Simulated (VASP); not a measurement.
Input for VASP

**INCAR**
```
SYSTEM = HgTe
PREC = Accurate
ENCUT = 400
EDIFF = 1E-6
NELM = 100
ALGO = Normal
LREAL = .FALSE.
LASPH = .TRUE.
ISMEAR = 0
SIGMA = 0.05
GGA = PE
LMAXMIX = 6
LWAVE = .FALSE.
LCHARG = .FALSE.
ISIF = 2
LSORBIT = .TRUE.
MAGMOM = 0 0 0 0 0 0
GGA_COMPAT = .FALSE.
```

### KPOINTS
```
Automatic mesh
0
Gamma
6 6 6
0 0 0
```

POSCAR:
```
HgTe
1
    0.0000000000     3.2300000000     3.2300000000
    3.2300000000     0.0000000000     3.2300000000
    3.2300000000     3.2300000000     0.0000000000
Hg Te
1 1
Direct
  0.0000000000   0.0000000000   0.0000000000
  0.2500000000   0.2500000000   0.2500000000
```

POTCAR, in this order: Hg Te (PBE.64 set). Program: vasp_std.

The run wrote:

### standard output
```
 POSCAR found type information on POSCAR HgTe
 POSCAR found :  2 types and       2 ions
 Reading from existing POTCAR

 -----------------------------------------------------------------------------
|                                                                             |
|     EEEEEEE  RRRRRR   RRRRRR   OOOOOOO  RRRRRR      ###     ###     ###     |
|     E        R     R  R     R  O     O  R     R     ###     ###     ###     |
|     E        R     R  R     R  O     O  R     R     ###     ###     ###     |
|     EEEEE    RRRRRR   RRRRRR   O     O  RRRRRR       #       #       #      |
|     E        R   R    R   R    O     O  R   R                               |
|     E        R    R   R    R   O     O  R    R      ###     ###     ###     |
|     EEEEEEE  R     R  R     R  OOOOOOO  R     R     ###     ###     ###     |
|                                                                             |
|     ERROR: Noncollinear calculations require that VASP is compiled          |
|     without the flag -DNGXhalf and-DNGZhalf.                                |
|     You probably tried to run a noncollinear calculation                    |
|     (LNONCOLLINEAR=T) with the executable vasp_std. Use vasp_ncl            |
|     instead!                                                                |
|                                                                             |
|       ---->  I REFUSE TO CONTINUE WITH THIS SICK JOB ... BYE!!! <----       |
|                                                                             |
 -----------------------------------------------------------------------------
```

### Question
From input and log, find the fault in this run and mend it.

### Answer
The cause: LSORBIT needs the non-collinear program vasp_ncl. VASP stops with an error: ERROR: Noncollinear calculations require that VASP is compiled without the flag -DNGXhalf and-DNGZhalf. You probably tried to run a noncollinear calculation (LNONCOLLINEAR=T) with the executable vasp_std. Use vasp_ncl instead! ----> I REFUSE TO CONTINUE WITH THIS SICK JOB ... BYE!!! <---- To mend it, run vasp_ncl.

The mended run (PBE GGA with spin-orbit coupling, plane waves, VASP's PBE PAW potentials (set 64)) converges, and its OSZICAR ends with
```
   1 F= -.39717636E+01 E0= -.39716330E+01  d E =-.261199E-03  mag=    -0.0000     0.0000     0.0000
```

The compound is HgTe in the zinc blende structure. The cell was not relaxed at this level.
